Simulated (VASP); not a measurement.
An input for Quantum ESPRESSO's pw.x (written as the equivalent of a VASP run, and not itself run):

```
&CONTROL
  calculation = 'vc-relax'
  pseudo_dir = './pseudo'
  outdir = './out'
  tprnfor = .true.
  tstress = .true.
  nstep = 40
  forc_conv_thr = 0.00078
/
&SYSTEM
  ibrav = 0
  nat = 4
  ntyp = 2
  ecutwfc = 96
  occupations = 'smearing'
  smearing = 'methfessel-paxton'
  degauss = 0.00735
  input_dft = 'pbe'
  nspin = 2
  starting_magnetization(1) = 0.29
  starting_magnetization(2) = -0.01
/
&ELECTRONS
  conv_thr = 7.3e-08
  electron_maxstep = 100
/
&IONS
/
&CELL
  press = 300
/
ATOMIC_SPECIES
  Mn 54.938 Mn.upf
  As 74.922 As.upf
CELL_PARAMETERS angstrom
     1.6122510   -2.7924962    0.0000000
     1.6122510    2.7924962   -0.0000000
     0.0000000    0.0000000    5.5342369
ATOMIC_POSITIONS crystal
  Mn   0.0000000  0.0000000  0.5000000
  Mn   0.0000000  0.0000000  0.0000000
  As   0.3333330  0.6666670  0.2500000
  As   0.6666670  0.3333330  0.7500000
K_POINTS automatic
  11 11 6 0 0 0
```

Q: Translate this input to VASP (INCAR, KPOINTS, POSCAR, choice of POTCAR).

A: Several could match; the one computed here: 
INCAR:
```
GGA=PE   ! PBE
ISMEAR=1   ! Methfessel-Paxton
IBRION=2   ! conjugate gradients
ALGO=Normal   ! blocked Davidson
MAGMOM=2.9 2.9 -0.1 -0.1
PREC=Accurate
ISIF=3
NSW=40   ! most ionic steps
LCHARG=.FALSE.
LREAL=.FALSE.
LASPH=.TRUE.   ! aspherical one-centre terms
EDIFFG=-0.02   ! ionic stop
SYSTEM=MnAs
EDIFF=1E-6
LWAVE=.FALSE.
ENCUT=500   ! plane-wave cut-off (eV)
LORBIT=10
SIGMA=0.1
ISPIN=2   ! spin-polarised
NELM=100   ! most electronic steps
LMAXMIX=4
PSTRESS=300   ! kbar
```

File KPOINTS:
```
Automatic mesh
0
Gamma
11 11 6
0 0 0
```

### POSCAR
```
MnAs
1.0
  1.6122510227  -2.7924961824   0.0000000000
  1.6122510227   2.7924961824   0.0000000000
  0.0000000000   0.0000000000   5.5342368753
Mn As
2 2
Cartesian
  0.0000000000   0.0000000000   2.7671184377
  0.0000000000   0.0000000000   0.0000000000
  1.6122510227   0.9308339225   1.3835592188
  1.6122510227  -0.9308339225   4.1506776565
```

POTCAR, in this order: Mn_pv As (PBE.64 set). Program: vasp_std.

What does not carry over: the potentials are each code's own (VASP's PAW set, PseudoDojo norm-conserving files in pw.x), so ENCUT and ecutwfc are chosen apart and not converted; conv_thr bounds pw.x's estimated SCF error, while EDIFF bounds the energy change between steps; starting_magnetization is a fraction of the valence charge and MAGMOM a moment in μB, so they match only roughly; forc_conv_thr acts on force components and is met together with etot_conv_thr.

The compound is MnAs in the NiAs type structure. It was relaxed first under an external pressure of 30 GPa.
